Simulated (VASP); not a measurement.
Method: PBEsol GGA, VASP's PBE PAW potentials (set 64) (plane waves; VASP 6.6.1).

VASP ran on this input.

**INCAR**
```
SYSTEM = IrO2
PREC = Accurate; ENCUT = 520; LREAL = .False.
LASPH = .True.
EDIFF = 1E-7; NELM = 100; ALGO = Normal
LMAXMIX = 6
ISMEAR = -5
GGA = PS
ISIF = 2
LWAVE = .False.; LCHARG = .True.; LORBIT = 11
NEDOS = 601
LEFG = .True.
```

KPOINTS:
```
Automatic mesh
0
Gamma
8 8 11
0 0 0
```

### POSCAR
```
IrO2
1.0
  4.4861766340   0.0000000000   0.0000000000
  0.0000000000   4.4861766340   0.0000000000
  0.0000000000   0.0000000000   3.1623835552
Ir O
2 4
Cart
  0.0000000000   0.0000000000   0.0000000000
  2.2430883170   2.2430883170   1.5811917776
  1.3847879277   1.3847879277   0.0000000000
  3.6278762447   0.8583003893   1.5811917776
  0.8583003893   3.6278762447   1.5811917776
  3.1013887063   3.1013887063   0.0000000000
```

POTCAR, in this order: Ir O (PBE.64 set). Program: vasp_std.

The run wrote:

**OSZICAR**
```
       N       E                     dE             d eps       ncg     rms          rms(c)
DAV:   1     0.477012991116E+03    0.47701E+03   -0.21556E+04  4500   0.167E+03
DAV:   2     0.791521934613E+01   -0.46910E+03   -0.45968E+03  4587   0.480E+02
DAV:   3    -0.505414165733E+02   -0.58457E+02   -0.57126E+02  6696   0.164E+02
DAV:   4    -0.528121252005E+02   -0.22707E+01   -0.22352E+01  5694   0.314E+01
DAV:   5    -0.528709365295E+02   -0.58811E-01   -0.58499E-01  5886   0.529E+00    0.513E+01
DAV:   6    -0.463235128672E+02    0.65474E+01   -0.46015E+01  6783   0.609E+01    0.227E+01
DAV:   7    -0.457024305497E+02    0.62108E+00   -0.58380E+00  6837   0.283E+01    0.151E+01
DAV:   8    -0.455610747234E+02    0.14136E+00   -0.59453E-01  7166   0.868E+00    0.858E-01
DAV:   9    -0.455575052434E+02    0.35695E-02   -0.29256E-02  5547   0.130E+00    0.456E-01
DAV:  10    -0.455555099935E+02    0.19952E-02   -0.68482E-03  6176   0.968E-01    0.142E-01
DAV:  11    -0.455553802283E+02    0.12977E-03   -0.13293E-03  5480   0.260E-01    0.482E-02
DAV:  12    -0.455553734192E+02    0.68091E-05   -0.83762E-05  7010   0.124E-01    0.311E-02
DAV:  13    -0.455553737471E+02   -0.32789E-06   -0.93617E-06  5548   0.248E-02    0.461E-03
DAV:  14    -0.455553736188E+02    0.12825E-06   -0.26458E-07  4516   0.417E-03    0.286E-03
DAV:  15    -0.455553736132E+02    0.55834E-08   -0.90801E-08  3128   0.417E-03
   1 F= -.45555374E+02 E0= -.45555374E+02  d E =0.000000E+00
```

### OUTCAR
```
------------------------ aborting loop because EDIFF is reached ----------------------------------------
  FORCE on cell =-STRESS in cart. coord.  units (eV):
  Direction    XX          YY          ZZ          XY          YZ          ZX
  --------------------------------------------------------------------------------------
  Total       -0.0122610     -0.0122610      0.0792884     -0.0000000      0.0000000      0.0000000
  in kB       -0.3086524     -0.3086524      1.9959651     -0.0000000      0.0000000      0.0000000
  external PRESSURE =       0.4595534 kB  Pullay stress =       0.0000000 kB
  volume of cell :       63.65
      direct lattice vectors                 reciprocal lattice vectors
     4.486176634  0.000000000  0.000000000     0.222906961  0.000000000  0.000000000
     0.000000000  4.486176634  0.000000000     0.000000000  0.222906961  0.000000000
     0.000000000  0.000000000  3.162383555     0.000000000  0.000000000  0.316217177
  FREE ENERGIE OF THE ION-ELECTRON SYSTEM (eV)
  ---------------------------------------------------
  free  energy   TOTEN  =       -45.5553736132 eV

  energy  without entropy=      -45.5553736132  energy(sigma->0) =      -45.55537361

 total charge

# of ion       s       p       d       tot
------------------------------------------
    1        0.631   0.844   6.896   8.371
    2        0.631   0.844   6.896   8.371
    3        1.548   3.443   0.000   4.991
    4        1.548   3.443   0.000   4.991
    5        1.548   3.443   0.000   4.991
    6        1.548   3.443   0.000   4.991
--------------------------------------------------
tot          7.453  15.459  13.793  36.705

 Electric field gradients after diagonalization (V/A^2)
 (convention: |V_zz| > |V_xx| > |V_yy|)
----------------------------------------------------------------------
 ion       V_xx      V_yy      V_zz     asymmetry (V_yy - V_xx)/ V_zz
----------------------------------------------------------------------
   1    -194.070   -22.212   216.282       0.795
   2    -194.070   -22.212   216.282       0.795
   3      55.848    40.745   -96.593       0.156
   4      55.848    40.745   -96.593       0.156
   5      55.848    40.745   -96.593       0.156
   6      55.848    40.745   -96.593       0.156
```
(Selected blocks of OUTCAR.)

For a metal the tetrahedron method with Blöchl corrections gives inexact stress and forces.

The compound is IrO2 in the rutile structure. It was relaxed first.
